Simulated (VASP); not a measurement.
# CoGe (R-3m) in VASP: further runs

The runs below take CoGe through single point, with PBEsol.

Everything below comes from runs of VASP 6.6.1. Logs are shortened: lines on timing, memory, paths and dates and some standing lists are left out, and cuts for length are marked.

**1. The cell of the first run**

Symmetry: R-3m, No. 166, trigonal system. The conventional cell has a = 2.791 Å, b = 2.791 Å, c = 10.911 Å, α = 90.00°, β = 90.00°, γ = 120.00°. Within 3.2 Å of Co (site symmetry -3m) lie 6 Ge at 2.43 Å and 6 Co at 2.79 Å. Ge (site symmetry -3m) has 6 Co at 2.43 Å and 6 Ge at 2.79 Å within 3.2 Å.

**2. Single point, PBEsol, collinear spin, ferromagnetic start**

Input file INCAR:

```
SYSTEM = CoGe
ALGO = Normal
EDIFF = 1E-6
ENCUT = 520
GGA = PS
ISIF = 2
ISMEAR = 0
ISPIN = 2
LASPH = .True.
LCHARG = .True.
LELF = .True.
LMAXMIX = 4
LORBIT = 11
LREAL = .False.
LVHAR = .True.
LWAVE = .False.
MAGMOM = 2.28 0.27
NBANDS = 22
NELM = 150
NUPDOWN = 2.62
PREC = Accurate
SIGMA = 0.1
```

Input file KPOINTS:

```
k-points
0
Gamma
  18 18 18
  0 0 0
```

Input file POSCAR:

```
CoGe
1.0
   -1.4418352157     -1.4418352157     -3.4155250292
   -1.4418352157     -3.4155250292     -1.4418352157
   -3.4155250292     -1.4418352157     -1.4418352157
Co Ge
1 1
Direct
    0.0000000000      0.0000000000      0.0000000000
    0.5000000000      0.5000000000      0.5000000000
```

Potentials or basis: VASP PAW PBE potentials, release 64 (Co, Ge_d).

On the command line:

```console
cat potpaw_PBE.64/Co/POTCAR potpaw_PBE.64/Ge_d/POTCAR > POTCAR
mpirun -np 1 vasp_std > vasp.out
```

OUTCAR:

```text
SYSTEM = CoGe
   EDIFF = 1E-6
   ENCUT = 520
   GGA = PS
   ISIF = 2
   ISMEAR = 0
   ISPIN = 2
   LASPH = .True.
   LORBIT = 11
   LREAL = .False.
   NELM = 150
   NUPDOWN = 2.62
   PREC = Accurate

 ion  position               nearest neighbor table
   1  0.000  0.000  0.000-   2 2.43   2 2.43   2 2.43   2 2.43   2 2.43   2 2.43
   2  0.500  0.500  0.500-   1 2.43   1 2.43   1 2.43   1 2.43   1 2.43   1 2.43

  LATTYP: Found a trigonal (rhomboedric) cell.
 ALAT       =     3.9778874800
 COS(alpha) =     0.7538199755

  Lattice vectors:

 A1 = (  -1.4418352157,  -1.4418352157,  -3.4155250292)
 A2 = (  -1.4418352157,  -3.4155250292,  -1.4418352157)
 A3 = (  -3.4155250292,  -1.4418352157,  -1.4418352157)

Analysis of symmetry for initial positions (statically):
=====================================================================
 Subroutine PRICEL returns:
 Original cell was already a primitive cell.

 Routine SETGRP: Setting up the symmetry group for a
 trigonal (rhombohedral) supercell.

 Subroutine GETGRP returns: Found 12 space group operations
 (whereof 12 operations were pure point group operations)
 out of a pool of 12 trial point group operations.

The static configuration has the point symmetry D_3d.

Analysis of symmetry for dynamics (positions and initial velocities):
=====================================================================
 Subroutine PRICEL returns:
 Original cell was already a primitive cell.

 Routine SETGRP: Setting up the symmetry group for a
 trigonal (rhombohedral) supercell.

 Subroutine GETGRP returns: Found 12 space group operations
 (whereof 12 operations were pure point group operations)
 out of a pool of 12 trial point group operations.

The dynamic configuration has the point symmetry D_3d.

Analysis of structural, dynamic, and magnetic symmetry:
=====================================================================
 Subroutine PRICEL returns:
 Original cell was already a primitive cell.

 Routine SETGRP: Setting up the symmetry group for a
 trigonal (rhombohedral) supercell.

 Subroutine GETGRP returns: Found 12 space group operations
 (whereof 12 operations were pure point group operations)
 out of a pool of 12 trial point group operations.

The overall configuration has the point symmetry D_3d.

 Subroutine INISYM returns: Found 12 space group operations
 (whereof 12 operations are pure point group operations),
 and found     1 'primitive' translations

----------------------------------------------------------------------------------------

                                     Primitive cell

[... 115 lines left out ...]
   GGA     = PS    functional components
   LHFCALC =     F    Hartree Fock is set to
   AEXX    =    0.0000 exact exchange contribution
   IVDW    =     0    specifies the selected vdW correction
   LEPSILON=     F    determine dielectric tensor
   LRPA    =     F    only Hartree local field effects (RPA)
 spin polarized calculation
 Gauss-broadening in eV      SIGMA  =   0.10
  energy-cutoff  :      520.00
  volume of cell :       24.54
 maximum number of plane-waves:       679
 NGX is ok and might be reduce to    30
   NGX = 15   NGY = 15   NGZ = 15

 number of electron      23.0000008 magnetization       2.6200061

 Free energy of the ion-electron system (eV)
  ---------------------------------------------------
  ext. energy  EPLUGINS =         0.00000000
  ---------------------------------------------------
  free energy    TOTEN  =       -11.47636190 eV

  energy without entropy =      -11.46642857  energy(sigma->0) =      -11.47139524

 E-fermi :   9.4170     XC(G=0): -13.3122

 val. band max:       12.4185725511   @ k =  -0.1111   0.3889   0.0556
 cond. band min:       9.4169607247   @ k =   0.5000   0.4444   0.1667
 fundamental gap:     -3.0016118264
 Fermi energy:        12.4327825127

 spin component 1

 k-point     1 :       0.0000    0.0000    0.0000
  band No.  band energies     occupation
      1     -13.9487      1.00000
      2     -13.9487      1.00000
      3     -13.8822      1.00000
      4     -13.7909      1.00000
      5     -13.7909      1.00000
      6      -3.7712      1.00000
[... 589 lines left out ...]
     21      31.7528      0.00000
     22      34.7394      0.00000

 [... further k-points ...]

 spin component 2

 k-point     1 :       0.0000    0.0000    0.0000
  band No.  band energies     occupation
      1     -13.8555      1.00000
      2     -13.8555      1.00000
      3     -13.8070      1.00000
      4     -13.7133      1.00000
      5     -13.7133      1.00000
      6      -3.2582      1.00000
[... 589 lines left out ...]
     21      32.3743      0.00000
     22      35.2989      0.00000

 [... further k-points ...]

------------------------ aborting loop because EDIFF is reached ----------------------------------------

  FORCE on cell =-STRESS in cart. coord.  units (eV):
  Direction    XX          YY          ZZ          XY          YZ          ZX
  --------------------------------------------------------------------------------------
  -------------------------------------------------------------------------------------
  Total        3.5995360      3.5995360      3.5995360      0.4633245      0.4633245      0.4633245
  in kB      235.0250850    235.0250850    235.0250850     30.2519233     30.2519233     30.2519233
  external PRESSURE =     235.0250850 kB  Pullay stress =       0.0000000 kB

 VOLUME and BASIS-vectors are now :
 -----------------------------------------------------------------------------
  energy-cutoff  :      520.00
  volume of cell :       24.54
      direct lattice vectors                 reciprocal lattice vectors
    -1.441835216 -1.441835216 -3.415525029     0.115971599  0.115971599 -0.390693630
    -1.441835216 -3.415525029 -1.441835216     0.115971599 -0.390693630  0.115971599
    -3.415525029 -1.441835216 -1.441835216    -0.390693630  0.115971599  0.115971599

 POSITION                                       TOTAL-FORCE (eV/Angst)
 -----------------------------------------------------------------------------------
      0.00000      0.00000      0.00000         0.000000     -0.000000     -0.000000
     -3.14960     -3.14960     -3.14960        -0.000000      0.000000      0.000000
 -----------------------------------------------------------------------------------
    total drift:                               -0.000000     -0.000000     -0.000000

  FREE ENERGIE OF THE ION-ELECTRON SYSTEM (eV)
  ---------------------------------------------------
  free  energy   TOTEN  =       -11.4763619044 eV

  energy  without entropy=      -11.4664285663  energy(sigma->0) =      -11.47139524

 total charge

# of ion       s       p       d       tot
------------------------------------------
    1        0.449   0.539   7.288   8.276
    2        1.165   1.298  10.122  12.585
--------------------------------------------------
tot          1.614   1.838  17.410  20.861

 magnetization (x)

# of ion       s       p       d       tot
------------------------------------------
    1        0.056   0.100   1.960   2.115
    2        0.089   0.191   0.041   0.321
--------------------------------------------------
tot          0.144   0.291   2.001   2.436
```

stdout:

```text
POSCAR found type information on POSCAR CoGe
 POSCAR found :  2 types and       2 ions
 scaLAPACK will be used
 -----------------------------------------------------------------------------
|                                                                             |
|                                                                             |
|     You enforced a specific xc type in the INCAR file but a different       |
|     I HOPE YOU KNOW WHAT YOU ARE DOING!                                     |
|                                                                             |
 -----------------------------------------------------------------------------

 LDA part: xc-table for (Slater+PW92), standard interpolation
 POSCAR, INCAR and KPOINTS ok, starting setup
 FFT: planning ... GRIDC
 FFT: planning ... GRID_SOFT
 FFT: planning ... GRID
 WAVECAR not read
 entering main loop
```

Wall time 24 min (1 thread of Intel Xeon Platinum 8488C (Sapphire Rapids), shared host); peak memory 0.59 GiB.

Results:

- Free energy: -11.4764 eV
- Pressure: 23.5 GPa
- Net moment: 2.62 μB per cell
- Site moments: Co +2.12; Ge +0.32 μB
- Valence electrons inside the program's atomic spheres: Co 8.28; Ge 12.59

Caveat: the cell stands under pressure; the PAW data sets were made with another functional, which shifts forces and pressure a little; the total moment is fixed, so each spin has its own Fermi level and the state may be an excited one.

**3. Single point, PBEsol, collinear spin, ferromagnetic start**

Input file INCAR:

```
PREC = Accurate ; ENCUT = 520
EDIFF = 1E-6 ; ISMEAR = 0
SIGMA = 0.1 ; LREAL = F
LASPH = T ; NELM = 150
ALGO = Fast ; ISIF = 2
LWAVE = F ; LCHARG = T
ISPIN = 2 ; MAGMOM = 2.5 0.35
LORBIT = 11 ; NUPDOWN = 3.0
LMAXMIX = 4 ; GGA = PS
LELF = T ; LVHAR = T
NBANDS = 22
```

Input file KPOINTS:

```
Automatic mesh
0
Gamma
  18 18 18
```

POSCAR is that of step 2.

Potentials or basis: VASP PAW PBE potentials, release 64 (Co, Ge_d).

On the command line:

```console
cat potpaw_PBE.64/Co/POTCAR potpaw_PBE.64/Ge_d/POTCAR > POTCAR
mpirun -np 1 vasp_std > vasp.out
```

Wall time 27 min (1 thread of Oxide Virtual Turin-like, shared host); peak memory 0.55 GiB.

The run converged. Its results:

| Quantity | Value |
| --- | --- |
| Free energy | -10.8355 eV |
| Pressure | 29.8 GPa |
| Net moment | 3.00 μB per cell |
| Site moments | Co +2.33; Ge +0.43 μB |
| Valence electrons inside the program's atomic spheres | Co 8.24; Ge 12.61 |

Stress tensor (GPa, compression positive):
```
29.78  3.07  3.07
 3.07 29.78  3.07
 3.07  3.07 29.78
```

Caveat: the cell stands under pressure; the PAW data sets were made with another functional, which shifts forces and pressure a little; the total moment is fixed, so each spin has its own Fermi level and the state may be an excited one.
